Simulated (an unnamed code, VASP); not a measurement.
MgScF3: VASP beside the unnamed code

POSCAR

```
MgScF3
1.0
    3.6837100000      0.0000000000      0.0000000000
    0.0000000000      3.6837100000      0.0000000000
    0.0000000000      0.0000000000      3.6837100000
Sc Mg F
1 1 3
Direct
    0.5000000000      0.5000000000      0.5000000000
    0.0000000000      0.0000000000      0.0000000000
    0.5000000000      0.0000000000      0.0000000000
    0.0000000000      0.5000000000      0.0000000000
    0.0000000000      0.0000000000      0.5000000000
```

File INCAR.step1:

```
SYSTEM = MgScF3
  PREC = Accurate
  ENCUT = 600
  ISMEAR = -1
  SIGMA = 0.1
  LREAL = .False.
  LASPH = .True.
  NELM = 60
  GGA = PE
  ALGO = Normal
  EDIFF = 1E-4
  LWAVE = .True.
  LCHARG = .False.
```

File INCAR.step2:

```
SYSTEM = MgScF3
  PREC = Accurate
  ENCUT = 600
  EDIFF = 1E-7
  ISMEAR = -1
  SIGMA = 0.1
  LREAL = .False.
  LASPH = .True.
  NELM = 60
  ALGO = Normal
  ISIF = 3
  LWAVE = .False.
  LCHARG = .False.
  METAGGA = R2SCAN
  LMIXTAU = .True.
  IBRION = 2
  NSW = 60
  EDIFFG = -0.01
  ISTART = 1
```

Contents of KPOINTS:

```
Automatic mesh
0
Gamma
  5 5 5
  0 0 0
```

Input for the unnamed code:

```yaml
crystal:
  lattice:
    - [3.68371, 0.0, 0.0]
    - [0.0, 3.68371, 0.0]
    - [0.0, 0.0, 3.68371]
  atoms:
    - { symbol: Sc, position: [0.5, 0.5, 0.5] }
    - { symbol: Mg, position: [0.0, 0.0, 0.0] }
    - { symbol: F, position: [0.5, 0.0, 0.0] }
    - { symbol: F, position: [0.0, 0.5, 0.0] }
    - { symbol: F, position: [0.0, 0.0, 0.5] }
  symmetry: { tolerance: 0.0003 }
kpoints:
  mp_grid: { grid: [5, 5, 5], shift: [0, 0, 0] }
magnetization:
  spin_polarized: false
scf:
  occupations: { method: fermi_dirac }
hamiltonian:
  pseudopotentials: { kind: paw }
  xc: r2scan
basis:
  ecutwfc: 500
output:
  forces: true
  stress: true
  eigenvalues: true
relax:
  max_steps: 40
  cell: {}
```

The cell was built by a generator and needn't be a form met in nature.

Alike in both runs: task relaxation of cell and atoms; functional r2SCAN; k mesh 5 × 5 × 5; no spin polarisation.

|  | VASP | unnamed code |
| --- | --- | --- |
| version | VASP 6.6.1 | unnamed code |
| potentials or method | VASP PAW PBE potentials, release 64 (Sc_sv, Mg, F) | PAW plane waves |
| plane-wave cutoff (eV) | 600 | 500 |
| occupations | fermi-dirac, width 0.1 eV | fermi-dirac |
| valence electrons in the cell | 34 | 42 |

VASP gave:

* gap on the k mesh at the Fermi level, each at its own relaxed structure (eV): none
* relaxed volume (Å³/atom): 12.50
* relaxed cell length with the largest relative difference (Å): 3.968
* energy change over the relaxation (meV/atom): -187

Task: Which values does the unnamed code return?

Result: gap on the k mesh at the Fermi level, each at its own relaxed structure (eV): none; relaxed volume (Å³/atom): 12.60; relaxed cell length with the largest relative difference (Å): 3.979; energy change over the relaxation (meV/atom): -196.

A gap of «none» marks a metal or a gap that the smearing closes. The two sets of potentials don't hold the same shells in valence.

Caveats: the volume moved by over 15 % (VASP); the PAW data sets were made with another functional, which shifts forces and pressure a little (VASP).

Run times:

|  | VASP | unnamed code |
| --- | --- | --- |
| wall time | not given | 27 s |
| run on | 1 core | 1 thread |
| processor | Intel Xeon Platinum 8259CL (Skylake/Cascade Lake) | Intel Xeon Platinum 8375C (Ice Lake) |
| launch command | `mpirun -np 1 vasp_std > vasp.out` | `dft run input.yaml --threads 1 --pin off --max-ram 2560MiB --backend cpu --events-out ev --progress --plain --runs-dir out` |

Each time is that of a single run on a shared host, so it is rough. The unnamed code's time covers its whole relaxation, of 8 steps. The unnamed code was a development build. These times show the scale of the cost.
